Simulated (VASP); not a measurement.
Level of theory: PBEsol GGA, VASP's PBE PAW potentials (set 64) (plane waves; VASP).

VASP input:

**INCAR**
```
ENCUT=400   # plane-wave cut-off (eV)
NELM=100   # most electronic steps
LMAXMIX=4   # l cut-off of mixed one-centre charges
LOPTICS=.True.
LREAL=.False.   # projection in real space or not
NEDOS=1001
ALGO=Normal   # blocked Davidson
LASPH=.True.
LWAVE=.False.
PREC=Accurate
ISMEAR=0   # Gaussian
LCHARG=.False.
EDIFF=1E-7   # SCF stop (eV)
SYSTEM=CuI
SIGMA=0.01   # width (eV)
GGA=PS
NBANDS=39
CSHIFT=0.1
```

KPOINTS:
```
K-points
0
Gamma
10 10 10
```

**POSCAR**
```
CuI
1.0
  0.0000000000   2.9685087803   2.9685087803
  2.9685087803   0.0000000000   2.9685087803
  2.9685087803   2.9685087803   0.0000000000
Cu I
1 1
Cartesian
  0.0000000000   0.0000000000   0.0000000000
  1.4842543902   1.4842543902   1.4842543902
```

POTCAR, in this order: Cu I (PBE.64 set). Program: vasp_std.

The resulting files:

OSZICAR:
```
       N       E                     dE             d eps       ncg     rms          rms(c)
DAV:   1     0.106593409782E+03    0.10659E+03   -0.52441E+03  4527   0.408E+02
DAV:   2     0.650177773007E+01   -0.10009E+03   -0.83366E+02  4180   0.134E+02
DAV:   3    -0.634265615370E+01   -0.12844E+02   -0.12274E+02  4441   0.391E+01
DAV:   4    -0.665717139600E+01   -0.31452E+00   -0.31393E+00  4498   0.623E+00
DAV:   5    -0.666468696116E+01   -0.75156E-02   -0.75149E-02  4623   0.105E+00    0.630E+00
DAV:   6    -0.659102929695E+01    0.73658E-01   -0.16241E+00  4715   0.230E+01    0.398E+00
DAV:   7    -0.632557695682E+01    0.26545E+00   -0.38494E-01  4762   0.142E+01    0.196E+00
DAV:   8    -0.632401376471E+01    0.15632E-02   -0.19085E-02  5805   0.144E+00    0.453E-01
DAV:   9    -0.632022479125E+01    0.37890E-02   -0.72468E-03  4991   0.156E+00    0.102E-01
DAV:  10    -0.632030214764E+01   -0.77356E-04   -0.36587E-04  5592   0.110E-01    0.221E-02
DAV:  11    -0.632031130927E+01   -0.91616E-05   -0.13283E-05  5522   0.448E-02    0.133E-02
DAV:  12    -0.632031208236E+01   -0.77309E-06   -0.12820E-06  5215   0.179E-02    0.766E-03
DAV:  13    -0.632031207630E+01    0.60543E-08   -0.38664E-07  5440   0.104E-02
   1 F= -.63203121E+01 E0= -.63203121E+01  d E =-.506655E-29
 imaginary and real dielectric function
```

### OUTCAR
```
------------------------ aborting loop because EDIFF is reached ----------------------------------------
  FORCE on cell =-STRESS in cart. coord.  units (eV):
  Direction    XX          YY          ZZ          XY          YZ          ZX
  --------------------------------------------------------------------------------------
  Total       -0.0207083     -0.0207083     -0.0207083     -0.0000000      0.0000000     -0.0000000
  in kB       -0.6341757     -0.6341757     -0.6341757     -0.0000000      0.0000000     -0.0000000
  external PRESSURE =      -0.6341757 kB  Pullay stress =       0.0000000 kB
  volume of cell :       52.32
      direct lattice vectors                 reciprocal lattice vectors
     0.000000000  2.968508780  2.968508780    -0.168434738  0.168434738  0.168434738
     2.968508780  0.000000000  2.968508780     0.168434738 -0.168434738  0.168434738
     2.968508780  2.968508780  0.000000000     0.168434738  0.168434738 -0.168434738
  FREE ENERGIE OF THE ION-ELECTRON SYSTEM (eV)
  ---------------------------------------------------
  free  energy   TOTEN  =        -6.3203120763 eV

  energy  without entropy=       -6.3203120763  energy(sigma->0) =       -6.32031208

 plasma frequency squared (from intraband transitions) (eV^2)
  --------------------------------------------------------------------------------------
       0.000       0.000      -0.000
       0.000       0.000       0.000
       0.000      -0.000       0.000

 plasma frequency squared (from interband transitions, int dw w eps(2)(w)) (eV^2)
  --------------------------------------------------------------------------------------
     291.821       0.000      -0.000      -0.000      -0.000       0.000
      -0.000       0.000     291.821       0.000      -0.000      -0.000
      -0.000      -0.000      -0.000       0.000     291.821       0.000
```
(Selected blocks of OUTCAR.)

The dielectric response may not be converged in the k-mesh; for small gaps it tends to come out too large.

The compound is CuI in the zinc blende structure. It was relaxed first, which changed the volume by -5 %.
